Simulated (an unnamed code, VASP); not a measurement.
# Cross-check of HfO2 between VASP and the unnamed code

Wanted: the spread between two codes on one cell, functional and k mesh. The cell is taken from a series of runs on this material, whose earlier steps may have relaxed, scaled, displaced or heated it; both programs get it as it stands.

Main program and level: unnamed code; plane waves, with VASP 6.6.1 beside it; PBE.

### 1. The structure

The cell holds 3 atoms: 1 Hf and 2 O. Cell: a = 3.252 Å, b = 3.375 Å, c = 28.308 Å, α = 90.0°, β = 90.0°, γ = 118.8°. Vacuum lies along c.

### 2. The unnamed code: zone-centre phonons, PBE, pair 1

The unnamed code runs on its PAW soft_1 files.

Second derivatives magnify differences that forces hide, and they need a tight electronic threshold.

Contents of input.yaml:

```yaml
crystal:
  lattice:
    - [3.2523832784, 0.0, 0.0]
    - [-1.6261916392, 2.957478869, 0.0]
    - [0.0, 0.0, 28.308]
  atoms:
    - { symbol: Hf, position: [0.0, 0.0, 0.3532570298] }
    - { symbol: O, position: [0.3325407791, 0.6650815582, 0.3862375332] }
    - { symbol: O, position: [0.6674592209, 0.3349184418, 0.3202765264] }
  periodic: [true, true, false]
kpoints:
  mp_grid: { grid: [9, 9, 1] }
hamiltonian:
  xc: pbe
  pseudopotentials: { kind: paw, paw: { folder: soft_1 } }
scf:
  occupations: { method: fixed }
output:
  eigenvalues: true
phonons:
  method: dfpt
```

On the command line:

```bash
> dft run input.yaml --threads 4 --pin off --max-ram 16384MiB --backend cpu --events-out ev --progress --plain --runs-dir out
```

Numbers of over 12 decimals in the logs are rounded to 6 here.

What it wrote:

```text
Warning: crystal.symmetry: narrowed to the stabiliser of the run's FFT grids — unitary ops 4 → 2. A phonons.method: dfpt run fills in the rows of the dynamical matrix that it does not solve by its symmetry operations, which is exact only for operations that map its FFT grids onto themselves: filled in by any other, the frequencies could depend on the order in which like atoms are typed, or, by more than the grids' own error, on where the crystal sits among the grids' points. Excluded: 2 operations. The run can therefore solve more perturbations, solve them on more k-points, or both, and cost more. [rest of the remark cut]
Engine: dft, aarch64-unknown-linux-gnu
Pseudopotentials: kind: paw
Pseudopotential: Hf, paw, valence charge 26, recommended cutoff 420 eV (normal), soft_1/Hf.paw
Pseudopotential: O, paw, valence charge 6, recommended cutoff 420 eV (normal), soft_1/O.paw
Functional definition: PBE
  parameter kappa = 0.804
  parameter beta = 0.066725
  exchange = pbe_x(kappa = kappa, mu = beta*pi^2/3)
  correlation = pbe_c(beta = beta)
Crystal: 3 atoms, lattice volume = 272.291 Å³
Basis set: ecut = 420 eV, 5379 PW (Γ), exchange–correlation on 48×48×384 points (8 copies of the dense FFT grid, shifted against one another)
Bands: 23, of which v1, the nominal top of the filled ones, is band 19 counted from 1 (18 counted from 0)
Symmetry: 4 space group operations
k-points: 25 of 81 (irreducible under 2 space group operations, time reversal used)
Non-local potential: Hf, projectors of the file, l = 0: 3, l = 1: 2, l = 2: 2, l = 3: 3
Non-local potential: O, projectors of the file, l = 0: 2, l = 1: 2, l = 2: 1
PAW form: soft (Blöchl's): semilocal exchange-correlation on the pseudo side does not see the compensation charge
PAW one-centre angular grid: Hf, 590 points (default); XC on 64 Gauss nodes
PAW one-centre angular grid: O, 110 points (default); XC on 64 Gauss nodes
Initial density: superposition of atomic densities (neutral atoms: chi_scale 0, normalization atom)
Initial wavefunctions: pseudopotential atomic-orbital guess
Functional: x = pbe(κ = 0.804, μ = 0.219515), c = pbe(β = 0.066725)
SCF iter   1: F=—  HF=-16866.066940 eV  |F-HF|=—  |Δ(HF+E_count)|=         —  Δρ=7.25e-2  dr2=1.57e1  ethr=3.10e-3  ⟨swp⟩=6.0  Hψ=2821  notcnv=0  defer=46
preconditioner: auto → none  [insulator: Δε(μ)=7.766 eV  Ē_g=17.834 eV  n_scr=16 (ndim 8)  ℏωp=13.5 eV  f_vac=0.811  ε∞_Penn≈1.6]
SCF iter   2: F=—  HF=-16863.774273 eV  |F-HF|=—  |Δ(HF+E_count)|=    2.29e0  Δρ=6.72e-2  dr2=9.10e0  ethr=3.10e-3  ⟨swp⟩=5.0  Hψ=2106  notcnv=0  defer=39
SCF iter   3: F=—  HF=-16861.784158 eV  |F-HF|=—  |Δ(HF+E_count)|=    1.99e0  Δρ=1.12e-2  dr2=3.21e-1  ethr=3.10e-3  ⟨swp⟩=4.6  Hψ=1826  notcnv=0  defer=45
SCF iter   4: F=—  HF=-16861.757423 eV  |F-HF|=—  |Δ(HF+E_count)|=   2.67e-2  Δρ=4.79e-3  dr2=7.13e-2  ethr=8.45e-4  ⟨swp⟩=3.8  Hψ=1416  notcnv=0  defer=49
SCF iter   5: F=—  HF=-16861.737988 eV  |F-HF|=—  |Δ(HF+E_count)|=   1.94e-2  Δρ=1.79e-3  dr2=1.25e-2  ethr=1.88e-4  ⟨swp⟩=3.2  Hψ=1351  notcnv=0  defer=50
SCF iter   6: F=—  HF=-16861.734761 eV  |F-HF|=—  |Δ(HF+E_count)|=   3.23e-3  Δρ=2.45e-4  dr2=1.16e-4  ethr=3.28e-5  ⟨swp⟩=3.2  Hψ=1142  notcnv=0  defer=50
SCF iter   7: F=—  HF=-16861.734754 eV  |F-HF|=—  |Δ(HF+E_count)|=   6.18e-6  Δρ=1.05e-4  dr2=1.89e-5  ethr=3.04e-7  ⟨swp⟩=3.5  Hψ=1455  notcnv=0  defer=50
SCF iter   8: F=—  HF=-16861.734775 eV  |F-HF|=—  |Δ(HF+E_count)|=   2.10e-5  Δρ=6.53e-5  dr2=1.66e-5  ethr=4.97e-8  ⟨swp⟩=3.1  Hψ=1257  notcnv=0  defer=50
SCF iter   9: F=—  HF=-16861.734769 eV  |F-HF|=—  |Δ(HF+E_count)|=   6.19e-6  Δρ=2.15e-5  dr2=1.85e-6  ethr=4.36e-8  ⟨swp⟩=2.8  Hψ=907  notcnv=0  defer=49
SCF iter  10: F=—  HF=-16861.734759 eV  |F-HF|=—  |Δ(HF+E_count)|=   1.00e-5  Δρ=1.81e-6  dr2=4.07e-9  ethr=4.86e-9  ⟨swp⟩=2.8  Hψ=1179  notcnv=0  defer=46
SCF iter  11: F=—  HF=-16861.734759 eV  |F-HF|=—  |Δ(HF+E_count)|=   8.61e-9  Δρ=2.37e-6  dr2=1.43e-8  ethr=1.07e-11  ⟨swp⟩=4.4  Hψ=1713  notcnv=0  defer=46
SCF iter  12: F=—  HF=-16861.734759 eV  |F-HF|=—  |Δ(HF+E_count)|=   3.29e-9  Δρ=5.12e-7  dr2=7.55e-10  ethr=1.07e-11  ⟨swp⟩=2.4  Hψ=1001  notcnv=0  defer=46
SCF iter  13: F=-16861.734759 eV  HF=-16861.734759 eV  |F-HF|=1.46e-11  |Δ(HF+E_count)|=  1.67e-10  Δρ=1.87e-7  dr2=9.27e-11  ethr=1.00e-12  ⟨swp⟩=19.5  Hψ=5973  notcnv=0
SCF 1 converged in 13 iterations: F = -16861.734759 eV  dr2 = 9.27e-11
  greatest PAW one-centre occupation: 0.999 electrons in one spin orbital (limit 2), on the Hf atom at site 0 (counted from 0), in its partial waves of l = 0
DFPT response loops at Γ: preconditioner auto → none (the input reference at scf.mixing.eps_inf says where Resta's filter doesn't serve); β = 0.50; Broyden in place of MSR1
SCF converged after 13 iterations
Free energy (F): -16861.734759 eV
Harris-Foulkes:  -16861.734759 eV  (|F-HF|=1.46e-11)
Internal energy: -16861.734759 eV  (E = F + TS)
E sigma→0 (E₀):  -16861.734759 eV
Fermi energy:    -7.594276 eV
--- Per-component energies (eV) ---
  E_band       = -813.676326
  E_kinetic    = 737.375763
  E_local      = -92412.858234  (includes V_loc(G=0)·N_el)
  E_nonlocal   = 168.174688
  E_hartree    = 45638.478892
  E_xc         = -407.949938
  E_vxc        = -435.107713  (∫ρ·V_xc dr)
  E_paw        = -8024.358797  (= ΣΔE_a)
  E_vpaw       = -148.219633  (= ΣTr[D̂ρ^β])
  E_aug_tail   = 0.001593  (compensation charges beyond the density's cutoff)
  E_ewald      = 37439.401273
  E_smearing   = -0.000000  (= −TS)
  E_closure    = 0.000000  (closes the sum)
  Σ components = -16861.734759   (vs F -16861.734759, Δ=0.00e0)
--- Band table (eV; the first three rows and the last of 25) ---
  k-point 0: bands = [... 15 lower, -10.5772, -8.1857, -7.9122, -7.7400, -2.9711, -2.5093, -2.4878, -0.5969]
  k-point 1: bands = [... 15 lower, -10.4852, -8.4205, -7.9884, -7.8866, -2.7609, -2.3076, -2.2829, -0.5057]
  k-point 2: bands = [... 15 lower, -10.3466, -9.0375, -8.2000, -7.7676, -2.6727, -1.8797, -1.7779, -0.3247]
  k-point 24: bands = [... 15 lower, -10.0203, -9.1130, -8.6936, -7.7072, -2.5334, -2.0321, -1.0173, 0.9148]
--- Phonons (Γ-DFPT): 9 representative perturbations + reference, on 25 of 81 k-points (Σ response iterations 41) ---
  ASR residual: 3.576e-4 → 0.000e0 eV/Å²; symmetrization residual: 5.395e-6 eV/Å²
  The last average, over the group as it would stand without the narrowing to the FFT grids, took up to 5.930e-6 eV/Å² of the zone centre's force constants
  ASR residual per site (eV/Å²): 1.22e-4 3.25e-4 3.58e-4
  Γ frequencies (cm⁻¹): 0.00 0.00 0.00 166.98 241.77 468.31 499.23 504.83 517.54
  non-analytic LO–TO correction: not included (Born effective charges unavailable; polar crystals: no LO–TO splitting at Γ)
```

It took 49 s on 4 threads of Arm Neoverse V1, shared host; peak memory 0.97 GiB.

In the SCF lines HF is the Harris–Foulkes energy and dr2 the Hartree energy of the density residual, in eV; the loop may stop once dr2 is under the threshold and the program's other checks hold. Hψ counts applications of the Hamiltonian.

(Part 1 of 3 ends here.)

[Lines on the potential files, build, host, timing and source positions are cut from VASP's logs without a mark.]

[Logs are printed without paths, hosts, clocks, repeated set-up lines and the standing remarks that a program may print on its own settings, such as how far it seeks lower states.]

[Hosts, paths, dates, database ids (printed as entryN), source tags and the programs' standing remarks are cut or masked in the printed files.]

[VASP runs that did not converge can be left out without a line of their own.]
